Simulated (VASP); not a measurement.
All values below come from PBE GGA, VASP's PBE PAW potentials (set 64) (plane waves; VASP).

VASP input:

File KPOINTS:
```
Automatic mesh
0
Gamma
6 6 3
0 0 0
```

INCAR:
```
LWAVE  =  F
LCHARG  =  F
LREAL  =  F   # projection in real space or not
NSW  =  30   # most ionic steps
EDIFFG  =  -0.01
ALGO  =  Normal
SIGMA  =  0.05   # width (eV)
ISIF  =  4   # ions and shape, fixed volume
LMAXMIX  =  4   # l cut-off of mixed one-centre charges
PREC  =  Accurate
EDIFF  =  1E-7   # SCF stop (eV)
IBRION  =  2   # conjugate gradients
GGA  =  PE
ENCUT  =  520
LASPH  =  T   # aspherical one-centre terms
ISMEAR  =  0
SYSTEM  =  PbI2
NELM  =  100   # most electronic steps
```

**POSCAR**
```
PbI2
1
    2.2896496224    -3.9657896445     0.0000000000
    2.2896496224     3.9657896445     0.0000000000
    0.0000000000     0.0000000000     7.4182656991
Pb I
1 2
Direct
  1.0000000000   0.0000000000   0.0000000000
  0.3333330000   0.6666670000   0.2457358494
  0.6666670000   0.3333330000   0.7542641506
```

POTCAR, in this order: Pb_d I (PBE.64 set). Program: vasp_std.

The run wrote:

OUTCAR:
```
 ion  position               nearest neighbor table
   1  0.000  0.000  0.000-   2 3.21   3 3.21   3 3.21   2 3.21   3 3.21   2 3.21
   2  0.333  0.667  0.246-   1 3.21   1 3.21   1 3.21
   3  0.667  0.333  0.754-   1 3.21   1 3.21   1 3.21
  LATTYP: Found a hexagonal cell.
 ALAT       =     4.5792993894
 C/A-ratio  =     1.6199564755
 Subroutine PRICEL returns:
 Original cell was already a primitive cell.
 Subroutine GETGRP returns: Found 12 space group operations
The static configuration has the point symmetry D_3d.
The dynamic configuration has the point symmetry D_3d.
 Subroutine INISYM returns: Found 12 space group operations
 Subroutine IBZKPT returns following result:
 Found     17 irreducible k-points:

 Following reciprocal coordinates:
            Coordinates               Weight
  0.000000  0.000000  0.000000      1.000000
  0.166667 -0.000000  0.000000      6.000000
  0.333333 -0.000000  0.000000      6.000000
  0.500000  0.000000  0.000000      3.000000
  0.166667  0.166667  0.000000      6.000000
  0.333333  0.166667  0.000000     12.000000
  0.333333  0.333333  0.000000      2.000000
  0.000000  0.000000  0.333333      2.000000
  0.166667 -0.000000  0.333333      6.000000
 -0.000000  0.166667  0.333333      6.000000
  0.333333 -0.000000  0.333333      6.000000
 -0.000000  0.333333  0.333333      6.000000
  0.500000  0.000000  0.333333      6.000000
  0.166667  0.166667  0.333333     12.000000
  0.333333  0.166667  0.333333     12.000000
 -0.166667  0.500000  0.333333     12.000000
  0.333333  0.333333  0.333333      4.000000
   k-points           NKPTS =     17   k-points in BZ     NKDIM =     17   number of bands    NBANDS=     18
   number of dos      NEDOS =    301   number of ions     NIONS =      3
   total plane-waves  NPLWV =  72576
   dimension x,y,z NGX =    36 NGY =   36 NGZ =   56
   dimension x,y,z NGXF=    72 NGYF=   72 NGZF=  112
...
```

File OSZICAR:
```
       N       E                     dE             d eps       ncg     rms          rms(c)
DAV:   1     0.233015488242E+03    0.23302E+03   -0.11824E+04   612   0.135E+03
DAV:   2     0.121250471535E+02   -0.22089E+03   -0.21481E+03   718   0.321E+02
DAV:   3    -0.810438141627E+01   -0.20229E+02   -0.20081E+02   810   0.107E+02
DAV:   4    -0.874230693717E+01   -0.63793E+00   -0.63698E+00   832   0.237E+01
DAV:   5    -0.875498718513E+01   -0.12680E-01   -0.12679E-01   762   0.284E+00    0.349E+00
DAV:   6    -0.858185540991E+01    0.17313E+00   -0.43390E-01   800   0.484E+00    0.236E+00
DAV:   7    -0.857791546079E+01    0.39399E-02   -0.18516E-01   756   0.231E+00    0.106E+00
DAV:   8    -0.857997393199E+01   -0.20585E-02   -0.24420E-02   640   0.152E+00    0.226E-01
DAV:   9    -0.858003773947E+01   -0.63807E-04   -0.26526E-03   676   0.462E-01    0.971E-02
DAV:  10    -0.858017553321E+01   -0.13779E-03   -0.34944E-04   638   0.155E-01    0.293E-02
DAV:  11    -0.858019316027E+01   -0.17627E-04   -0.44090E-05   802   0.424E-02    0.119E-02
DAV:  12    -0.858019475654E+01   -0.15963E-05   -0.11756E-05   662   0.220E-02    0.332E-03
DAV:  13    -0.858019485286E+01   -0.96320E-07   -0.81583E-07   730   0.574E-03
   1 F= -.85801949E+01 E0= -.85801949E+01  d E =-.858019E+01
       N       E                     dE             d eps       ncg     rms          rms(c)
DAV:   1    -0.858690002538E+01   -0.67053E-02   -0.34050E-01   616   0.255E+00    0.226E-01
DAV:   2    -0.858808111743E+01   -0.11811E-02   -0.13832E-02   666   0.746E-01    0.702E-02
DAV:   3    -0.858803564095E+01    0.45476E-04   -0.31157E-04   718   0.142E-01    0.557E-02
DAV:   4    -0.858801246636E+01    0.23175E-04   -0.66007E-05   682   0.616E-02    0.244E-02
DAV:   5    -0.858801018084E+01    0.22855E-05   -0.14665E-05   758   0.308E-02    0.481E-03
DAV:   6    -0.858801001719E+01    0.16365E-06   -0.95871E-07   744   0.831E-03    0.480E-03
DAV:   7    -0.858800991845E+01    0.98737E-07   -0.69922E-08   348   0.260E-03
   2 F= -.85880099E+01 E0= -.85880099E+01  d E =-.781507E-02
       N       E                     dE             d eps       ncg     rms          rms(c)
DAV:   1    -0.859202835215E+01   -0.40183E-02   -0.30589E+00   616   0.762E+00    0.671E-01
DAV:   2    -0.860288555414E+01   -0.10857E-01   -0.12723E-01   672   0.221E+00    0.224E-01
DAV:   3    -0.860245840236E+01    0.42715E-03   -0.28659E-03   714   0.417E-01    0.181E-01
DAV:   4    -0.860226879409E+01    0.18961E-03   -0.57830E-04   662   0.174E-01    0.798E-02
DAV:   5    -0.860225177966E+01    0.17014E-04   -0.13015E-04   742   0.953E-02    0.144E-02
DAV:   6    -0.860225202176E+01   -0.24210E-06   -0.11978E-05   810   0.290E-02    0.157E-02
DAV:   7    -0.860225194333E+01    0.78430E-07   -0.72357E-07   642   0.694E-03
   3 F= -.86022519E+01 E0= -.86022519E+01  d E =-.220571E-01
       N       E                     dE             d eps       ncg     rms          rms(c)
DAV:   1    -0.854799024611E+01    0.54262E-01   -0.12155E+01   612   0.151E+01    0.136E+00
DAV:   2    -0.859387761060E+01   -0.45887E-01   -0.53809E-01   666   0.442E+00    0.495E-01
DAV:   3    -0.859200028312E+01    0.18773E-02   -0.12324E-02   700   0.817E-01    0.415E-01
DAV:   4    -0.859128719785E+01    0.71309E-03   -0.21572E-03   688   0.307E-01    0.188E-01
DAV:   5    -0.859117682632E+01    0.11037E-03   -0.57074E-04   738   0.205E-01    0.359E-02
DAV:   6    -0.859118173381E+01   -0.49075E-05   -0.77168E-05   732   0.702E-02    0.347E-02
DAV:   7    -0.859118205318E+01   -0.31938E-06   -0.35076E-06   694   0.140E-02    0.257E-02
DAV:   8    -0.859118234778E+01   -0.29459E-06   -0.32634E-06   630   0.121E-02    0.390E-03
DAV:   9    -0.859118219389E+01    0.15389E-06   -0.40509E-07   686   0.487E-03    0.275E-03
DAV:  10    -0.859118211574E+01    0.78155E-07   -0.30501E-08   338   0.122E-03
   4 F= -.85911821E+01 E0= -.85911821E+01  d E =-.109873E-01
       N       E                     dE             d eps       ncg     rms          rms(c)
DAV:   1    -0.858460261769E+01    0.65796E-02   -0.61516E+00   612   0.108E+01    0.103E+00
DAV:   2    -0.860537574033E+01   -0.20773E-01   -0.24774E-01   658   0.305E+00    0.310E-01
DAV:   3    -0.860476606850E+01    0.60967E-03   -0.54829E-03   718   0.586E-01    0.245E-01
DAV:   4    -0.860436735034E+01    0.39872E-03   -0.10466E-03   666   0.241E-01    0.111E-01
DAV:   5    -0.860435365988E+01    0.13690E-04   -0.26956E-04   670   0.123E-01    0.217E-02
DAV:   6    -0.860435570518E+01   -0.20453E-05   -0.19975E-05   694   0.367E-02    0.152E-02
DAV:   7    -0.860435678643E+01   -0.10813E-05   -0.30051E-06   676   0.145E-02    0.769E-03
DAV:   8    -0.860435741825E+01   -0.63182E-06   -0.12804E-06   654   0.824E-03    0.115E-03
DAV:   9    -0.860435747962E+01   -0.61367E-07   -0.20033E-07   588   0.294E-03
   5 F= -.86043575E+01 E0= -.86043575E+01  d E =-.241626E-01
       N       E                     dE             d eps       ncg     rms          rms(c)
DAV:   1    -0.860984524473E+01   -0.54878E-02   -0.29756E-01   616   0.385E+00    0.366E-01
DAV:   2    -0.860715081705E+01    0.26944E-02   -0.11202E-02   672   0.990E-01    0.207E-01
DAV:   3    -0.860562549329E+01    0.15253E-02   -0.22210E-03   694   0.410E-01    0.923E-02
DAV:   4    -0.860546086395E+01    0.16463E-03   -0.43209E-04   878   0.229E-01    0.208E-02
DAV:   5    -0.860546503533E+01   -0.41714E-05   -0.42679E-05   882   0.567E-02    0.120E-02
DAV:   6    -0.860546765417E+01   -0.26188E-05   -0.26503E-06   630   0.137E-02    0.417E-03
DAV:   7    -0.860546869048E+01   -0.10363E-05   -0.92066E-07   682   0.611E-03    0.203E-03
DAV:   8    -0.860546878941E+01   -0.98933E-07   -0.12202E-07   506   0.303E-03
   6 F= -.86054688E+01 E0= -.86054688E+01  d E =-.111131E-02
       N       E                     dE             d eps       ncg     rms          rms(c)
DAV:   1    -0.863647662121E+01   -0.31008E-01   -0.20473E+00   616   0.101E+01    0.955E-01
DAV:   2    -0.861817207372E+01    0.18305E-01   -0.76763E-02   672   0.254E+00    0.541E-01
DAV:   3    -0.860764428140E+01    0.10528E-01   -0.15676E-02   704   0.898E-01    0.237E-01
DAV:   4    -0.860662188947E+01    0.10224E-02   -0.27395E-03   852   0.470E-01    0.559E-02
DAV:   5    -0.860663982201E+01   -0.17933E-04   -0.22016E-04   876   0.139E-01    0.309E-02
DAV:   6    -0.860665707720E+01   -0.17255E-04   -0.19984E-05   624   0.352E-02    0.109E-02
DAV:   7    -0.860666351286E+01   -0.64357E-05   -0.63478E-06   670   0.159E-02    0.512E-03
DAV:   8    -0.860666436521E+01   -0.85235E-06   -0.10532E-06   706   0.931E-03    0.131E-03
DAV:   9    -0.860666452155E+01   -0.15633E-06   -0.22253E-07   524   0.342E-03    0.311E-04
DAV:  10    -0.860666454020E+01   -0.18654E-07   -0.19724E-08   362   0.121E-03
   7 F= -.86066645E+01 E0= -.86066645E+01  d E =-.230706E-02
```

File OUTCAR:
```
------------------------ aborting loop because EDIFF is reached ----------------------------------------
  FORCE on cell =-STRESS in cart. coord.  units (eV):
  Direction    XX          YY          ZZ          XY          YZ          ZX
  --------------------------------------------------------------------------------------
  Total        0.3715031      0.3715031      0.3730120      0.0000000      0.0000000      0.0000000
  in kB        4.4181646      4.4181651      4.4361103      0.0000000      0.0000000      0.0000000
  external PRESSURE =       4.4241467 kB  Pullay stress =       0.0000000 kB
  volume of cell :      134.72
      direct lattice vectors                 reciprocal lattice vectors
     2.315475236 -4.010520991  0.000000000     0.215938392 -0.124672082  0.000000000
     2.315475236  4.010520991 -0.000000000     0.215938392  0.124672082 -0.000000000
     0.000000000  0.000000000  7.253709405     0.000000000  0.000000000  0.137860499
  FREE ENERGIE OF THE ION-ELECTRON SYSTEM (eV)
  ---------------------------------------------------
  free  energy   TOTEN  =        -8.6066645402 eV

  energy  without entropy=       -8.6066645402  energy(sigma->0) =       -8.60666454

 reached required accuracy - stopping structural energy minimisation
```
(Selected blocks of OUTCAR.)

### CONTCAR
```
PbI2
   1.00000000000000
     2.3154752363866358   -4.0105209908560786    0.0000000000000000
     2.3154752363866358    4.0105209908560786   -0.0000000000000000
     0.0000000000000000    0.0000000000000000    7.2537094054391460
  Pb              I
     1     2
Direct
     1.0000000000000000    0.0000000000000000    1.0000000000000000
     0.3333330000000032    0.6666669999999968    0.2576865276539808
     0.6666669999999968    0.3333330000000032    0.7423134723460193
```

### OUTCAR
```
 val. band max:        1.8598324793   @ k =   0.1667  -0.0000   0.3333

 cond. band min:       4.2768164595   @ k =   0.0000   0.0000   0.3333


 Fermi energy:         2.0802537848

 k-point     1 :       0.0000    0.0000    0.0000
  band No.  band energies     occupation
      1     -14.1230      2.00000
      2     -14.1230      2.00000
      3     -14.1147      2.00000
      4     -14.1071      2.00000
      5     -14.1071      2.00000
      6      -9.9586      2.00000
      7      -9.3425      2.00000
      8      -4.8241      2.00000
      9       0.9568      2.00000
     10       1.0554      2.00000
     11       1.0554      2.00000
     12       1.1809      2.00000
     13       1.1809      2.00000
     14       1.3008      2.00000
     15       4.4352      0.00000
     16       5.3006      0.00000
     17       5.3006      0.00000
     18       8.1909      0.00000

 k-point     2 :       0.1667   -0.0000    0.0000
  band No.  band energies     occupation
      1     -14.1308      2.00000
      2     -14.1206      2.00000
      3     -14.1125      2.00000
      4     -14.1082      2.00000
      5     -14.1056      2.00000
      6      -9.8488      2.00000
      7      -9.2940      2.00000
      8      -4.9112      2.00000
      9       0.0111      2.00000
     10       0.5798      2.00000
     11       0.6782      2.00000
     12       1.3189      2.00000
     13       1.3605      2.00000
     14       1.7451      2.00000
     15       4.7980      0.00000
     16       5.2305      0.00000
     17       5.4738      0.00000
     18       8.4794      0.00000

 k-point     3 :       0.3333   -0.0000    0.0000
  band No.  band energies     occupation
      1     -14.1473      2.00000
      2     -14.1185      2.00000
      3     -14.1130      2.00000
      4     -14.1044      2.00000
      5     -14.1000      2.00000
      6      -9.5833      2.00000
      7      -9.2174      2.00000
      8      -5.1533      2.00000
      9      -0.5839      2.00000
...
```

Without a dispersion term in the relaxation, distances and binding between the weakly bound layers, chains or molecules are unreliable, and so is what depends on them. Unless said otherwise, spin-orbit coupling is left out, though it shifts the bands of the heavy elements here.

The compound is PbI2 in the 1T layered structure. This cell is one point of a volume scan, at 0.94 of the reference volume. Symmetry was kept, so distortions that lower it aren't found.
